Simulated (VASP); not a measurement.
# Cu in VASP: notebook

The runs below take Cu through single point, with PBEsol.

Program: VASP 6.6.1. These are calculated values, not measurements. Logs are shortened: lines on timing, memory, paths and dates and some standing lists are left out, and cuts for length are marked.

**1. The cell of the first run**

The cell holds a slab with vacuum, 1 atom: a = 2.520 Å, b = 3.564 Å, c = 16.000 Å, α = 90.00°, β = 90.00°, γ = 90.00°.

**2. Single point, PBEsol**

Contents of INCAR:

```
PREC = Accurate
ENCUT = 520
EDIFF = 1E-7
ISMEAR = -1
SIGMA = 0.1
LREAL = F
LASPH = T
NELM = 60
ALGO = Normal
ISIF = 2
LWAVE = F
LCHARG = F
LDIPOL = T
IDIPOL = 3
DIPOL = 0.5 0.5 0.500
GGA = PS
NBANDS = 12
```

Contents of KPOINTS:

```
regular mesh
0
Gamma
  14 10 1
```

Contents of POSCAR:

```
Cu
1.0
    2.5198192003      0.0000000000      0.0000000000
    0.0000000000      3.5635624878      0.0000000000
    0.0000000000      0.0000000000     16.0000000000
Cu
1
Direct
    0.0000000000      0.0000000000      0.5000000000
```

Potentials or basis: VASP PAW PBE potentials, release 64 (Cu).

Started as:

```
cat potpaw_PBE.64/Cu/POTCAR > POTCAR
mpirun -np 1 vasp_std > vasp.out
```

OUTCAR:

```text
PREC = Accurate
   ENCUT = 520
   EDIFF = 1E-7
   ISMEAR = -1
   LREAL = F
   LASPH = T
   NELM = 60
   ISIF = 2
   GGA = PS

 ion  position               nearest neighbor table
   1  0.000  0.000  0.500-

  LATTYP: Found a simple orthorhombic cell.
 ALAT       =     2.5198192003
 B/A-ratio  =     1.4142135624
 C/A-ratio  =     6.3496619115

  Lattice vectors:

 A1 = (   2.5198192003,   0.0000000000,   0.0000000000)
 A2 = (   0.0000000000,   3.5635624878,   0.0000000000)
 A3 = (   0.0000000000,   0.0000000000,  16.0000000000)

Analysis of symmetry for initial positions (statically):
=====================================================================
 Subroutine PRICEL returns:
 Original cell was already a primitive cell.

 Routine SETGRP: Setting up the symmetry group for a
 simple orthorhombic supercell.

 Subroutine GETGRP returns: Found  8 space group operations
 (whereof  8 operations were pure point group operations)
 out of a pool of  8 trial point group operations.

The static configuration has the point symmetry D_2h.

Analysis of symmetry for dynamics (positions and initial velocities):
=====================================================================
 Subroutine PRICEL returns:
 Original cell was already a primitive cell.

 Routine SETGRP: Setting up the symmetry group for a
 simple orthorhombic supercell.

 Subroutine GETGRP returns: Found  8 space group operations
 (whereof  8 operations were pure point group operations)
 out of a pool of  8 trial point group operations.

The dynamic configuration has the point symmetry D_2h.

 Subroutine INISYM returns: Found  8 space group operations
 (whereof  8 operations are pure point group operations),
 and found     1 'primitive' translations

----------------------------------------------------------------------------------------

                                     Primitive cell

  volume of cell :     143.6725

  direct lattice vectors                    reciprocal lattice vectors
     2.519819200  0.000000000  0.000000000     0.396853869  0.000000000  0.000000000
     0.000000000  3.563562488  0.000000000     0.000000000  0.280618062  0.000000000
     0.000000000  0.000000000 16.000000000     0.000000000  0.000000000  0.062500000

  length of vectors
     2.519819200  3.563562488 16.000000000     0.396853869  0.280618062  0.062500000

  position of ions in fractional coordinates (direct lattice)
     0.000000000  0.000000000  0.500000000

  ion indices of the primitive-cell ions
   primitive index   ion index
                 1           1

----------------------------------------------------------------------------------------

 KPOINTS: regular mesh

Automatic generation of k-mesh.
 Grid dimensions read from file:
 generate k-points for:   14   10    1

 Generating k-lattice:

  Cartesian coordinates                     Fractional coordinates (reciprocal lattice)
     0.028346705  0.000000000  0.000000000     0.071428571  0.000000000  0.000000000
     0.000000000  0.028061806  0.000000000     0.000000000  0.100000000  0.000000000
     0.000000000  0.000000000  0.062500000     0.000000000  0.000000000  1.000000000

  Length of vectors
     0.028346705  0.028061806  0.062500000

  Shift w.r.t. Gamma in fractional coordinates (k-lattice)
     0.000000000  0.000000000  0.000000000

 Subroutine IBZKPT returns following result:
 ===========================================

 Found     48 irreducible k-points:

 Following reciprocal coordinates:
            Coordinates               Weight
  0.000000  0.000000  0.000000      1.000000
  0.071429  0.000000  0.000000      2.000000
  0.142857  0.000000  0.000000      2.000000
  0.214286  0.000000  0.000000      2.000000
  0.285714  0.000000  0.000000      2.000000
  0.357143  0.000000  0.000000      2.000000
[... 16 lines left out ...]
  0.428571  0.200000  0.000000      4.000000
  0.500000  0.200000  0.000000      2.000000
 [... further k-points ...]
   k-points           NKPTS =     48   k-points in BZ     NKDIM =     48   number of bands    NBANDS=     12
   number of dos      NEDOS =    301   number of ions     NIONS =      1
   total plane-waves  NPLWV =  67200
   dimension x,y,z NGX =    20 NGY =   28 NGZ =  120
   dimension x,y,z NGXF=    40 NGYF=   56 NGZF=  240
   ions per type =               1
   NGX,Y,Z   is equivalent  to a cutoff of  13.20, 13.06, 12.47 a.u.
   NGXF,Y,Z  is equivalent  to a cutoff of  26.39, 26.12, 24.94 a.u.
 SYSTEM =  unknown system
   PREC   = accura    normal or accurate (medium, high low for compatibility)
   ISTART =      0    job   : 0-new  1-cont  2-samecut
   ICHARG =      2    charge: 1-file 2-atom 10-const
   ISPIN  =      1    spin polarized calculation?
   LNONCOLLINEAR =      F non collinear calculations
   LSORBIT =      F    spin-orbit coupling
   LASPH  =      T    aspherical Exc in radial PAW
   ENCUT  =  520.0 eV  38.22 Ry    6.18 a.u.   4.69  6.63 29.75*2*pi/ulx,y,z
   NELM   =     60;   NELMIN=  2; NELMDL= -5     # of ELM steps
   EDIFF  = 0.1E-06   stopping-criterion for ELM
   LREAL  =      F    real-space projection
   EDIFFG = 0.1E-05   stopping-criterion for IOM
   NSW    =      0    number of steps for IOM
   IBRION =     -1    ionic relax: 0-MD 1-quasi-New 2-CG
   NFREE  =      0    steps in history (QN), initial steepest desc. (CG)
   ISIF   =      2    stress and relaxation
   ISYM   =      2    0-nonsym 1-usesym 2-fastsym
   POTIM  = 0.5000    time-step for ionic-motion
   TEBEG  =    0.0;   TEEND  =   0.0 temperature during run
   PSTRESS=    0.0 pullay stress
   NELECT =      11.0000    total number of electrons
   NUPDOWN=      -1.0000    fix difference up-down
   EMIN   =  10.00;   EMAX   =-10.00  energy-range for DOS
   EFERMI =   0.00;   METHOD = LEGACY
   ISMEAR =    -1;   SIGMA  =   0.10  broadening in eV -4-tet -1-fermi 0-gaus
   EFERMI_NEDOS =   21; number of points for ismear=-14 and -15
   IALGO  =     38    algorithm
   IMIX   =      4    mixing-type and parameters
     AMIX     =   0.40;   BMIX     =  1.00
     AMIX_MAG =   1.60;   BMIX_MAG =  1.00
  volume/ion in A,a.u.               =     143.67       969.55
  Fermi-wavevector in a.u.,A,eV,Ry     =   0.695154  1.313651  6.574870  0.483239
  Thomas-Fermi vector in A             =   1.777847
   LORBIT       =      0    0 simple, 1 ext, 2 COOP (PROOUT), +10 PAW based schemes
   GGA     = PS    functional components
   LHFCALC =     F    Hartree Fock is set to
   AEXX    =    0.0000 exact exchange contribution
   IVDW    =     0    specifies the selected vdW correction
   LEPSILON=     F    determine dielectric tensor
   LRPA    =     F    only Hartree local field effects (RPA)
 non-spin polarized calculation
  energy-cutoff  :      520.00
  volume of cell :      143.67
 maximum number of plane-waves:      3896
 NGX is ok and might be reduce to    20
   NGX =  9   NGY = 13   NGZ = 59

 number of electron      11.0000002 magnetization

 dipolmoment           0.000000      0.000000     -0.000000 electrons x Angstroem

 Free energy of the ion-electron system (eV)
  ---------------------------------------------------
  ext. energy  EPLUGINS =         0.00000000
  ---------------------------------------------------
  free energy    TOTEN  =        -2.05571011 eV

  energy without entropy =       -2.03375929  energy(sigma->0) =       -2.04473470

 E-fermi :  -4.0639     XC(G=0):  -2.2537

 val. band max:       -4.2036370891   @ k =   0.1429   0.4000   0.0000
 cond. band min:      -3.9990018669   @ k =   0.0000   0.5000   0.0000
 fundamental gap:      0.2046352222
 Fermi energy:        -4.0638681673

 k-point     1 :       0.0000    0.0000    0.0000
  band No.  band energies     occupation
      1      -7.4092      2.00000
      2      -5.7115      2.00000
      3      -5.0553      1.99990
      4      -4.9296      1.99965
      5      -4.5501      1.98466
      6      -4.5109      1.97737
      7      -1.8589      0.00000
      8       0.7782      0.00000
      9       1.6357      0.00000
     10       1.8905      0.00000
     11       4.2054      0.00000
     12       4.2938      0.00000

 k-point     2 :       0.0714    0.0000    0.0000
  band No.  band energies     occupation
      1      -7.2662      2.00000
      2      -5.6727      2.00000
      3      -5.0383      1.99988
      4      -4.9210      1.99962
      5      -4.6053      1.99113
      6      -4.5906      1.98973
      7      -1.6940      0.00000
      8       0.8968      0.00000
      9       1.7608      0.00000
     10       2.0083      0.00000
     11       4.3314      0.00000
     12       4.4605      0.00000

 k-point     3 :       0.1429    0.0000    0.0000
  band No.  band energies     occupation
      1      -6.8406      2.00000
      2      -5.5641      2.00000
      3      -4.9884      1.99981
      4      -4.8969      1.99952
      5      -4.7869      1.99855
      6      -4.7539      1.99799
      7      -1.2341      0.00000
      8       1.2529      0.00000
      9       2.1345      0.00000
     10       2.3621      0.00000
     11       4.7077      0.00000
     12       4.9447      0.00000
[... 286 lines left out ...]
 k-point    23 :       0.4286    0.2000    0.0000
  band No.  band energies     occupation
      1      -5.5597      2.00000
      2      -5.5346      2.00000
      3      -4.8975      1.99952
      4      -4.8014      1.99875
      5      -4.6658      1.99515
      6      -2.0517      0.00000
      7       1.8379      0.00000
      8       3.2152      0.00000
      9       5.5465      0.00000
     10       6.0171      0.00000
     11       6.3417      0.00000
     12       6.6501      0.00000

 k-point    24 :       0.5000    0.2000    0.0000
  band No.  band energies     occupation
      1      -5.5955      2.00000
      2      -5.5749      2.00000
      3      -4.8809      1.99943
      4      -4.7910      1.99861
      5      -4.6211      1.99242
      6      -0.9232      0.00000
      7       0.5067      0.00000
      8       4.1608      0.00000
      9       5.7208      0.00000
     10       6.9862      0.00000
     11       6.9964      0.00000
     12       7.2030      0.00000

 [... further k-points ...]

------------------------ aborting loop because EDIFF is reached ----------------------------------------

 vacuum level on the upper side and lower side of the slab       (xc-potential included)        -0.093        -0.093

  FORCE on cell =-STRESS in cart. coord.  units (eV):
  Direction    XX          YY          ZZ          XY          YZ          ZX
  --------------------------------------------------------------------------------------
  -------------------------------------------------------------------------------------
  Total       -2.0646621     -1.6258828     -0.0079332      0.0000000      0.0000000      0.0000000
  in kB      -23.0242672    -18.1311804     -0.0884675      0.0000000      0.0000000      0.0000000
  external PRESSURE =     -13.7479717 kB  Pullay stress =       0.0000000 kB

 VOLUME and BASIS-vectors are now :
 -----------------------------------------------------------------------------
  energy-cutoff  :      520.00
  volume of cell :      143.67
      direct lattice vectors                 reciprocal lattice vectors
     2.519819200  0.000000000  0.000000000     0.396853869  0.000000000  0.000000000
     0.000000000  3.563562488  0.000000000     0.000000000  0.280618062  0.000000000
     0.000000000  0.000000000 16.000000000     0.000000000  0.000000000  0.062500000

 POSITION                                       TOTAL-FORCE (eV/Angst)
 -----------------------------------------------------------------------------------
      0.00000      0.00000      8.00000         0.000000      0.000000      0.000000
 -----------------------------------------------------------------------------------
    total drift:                               -0.000000     -0.000000      0.000000

  FREE ENERGIE OF THE ION-ELECTRON SYSTEM (eV)
  ---------------------------------------------------
  free  energy   TOTEN  =        -2.0557101051 eV

  energy  without entropy=       -2.0337592946  energy(sigma->0) =       -2.04473470

 vacuum level on the upper side and lower side of the slab         1.003         1.003
```

Run time: 38 s. Hardware: 1 thread of Intel Xeon 6975P-C (Granite Rapids), shared host; peak memory 0.27 GiB.

Results:

```
Free energy            : -2.0557 eV
Band gap on the k mesh : zero (an odd number of electrons rules out a gap without spin polarisation)
```

Levels at points of the mesh, in eV from the Fermi level:
```
           k point  band 1  band 2  band 3  band 4  band 5  band 6  band 7  band 8  band 9  band 10
(0.00, 0.00, 0.00)   -3.35   -1.65   -0.99   -0.87   -0.49   -0.45    2.20    4.84    5.70     5.95
(0.50, 0.00, 0.00)   -1.53   -1.43   -0.94   -0.69   -0.59    2.70    4.24    7.76    9.35    10.65
(0.00, 0.50, 0.00)   -2.63   -1.08   -0.92   -0.52   -0.44    0.06    1.43    4.26    6.74     7.73
(0.50, 0.50, 0.00)   -1.70   -1.48   -0.79   -0.68   -0.39    4.22    6.51    6.83    9.43     9.75
```

Caveat: the PAW data sets were made with another functional, which shifts forces and pressure a little.

(Continued in part 2 of 2.)
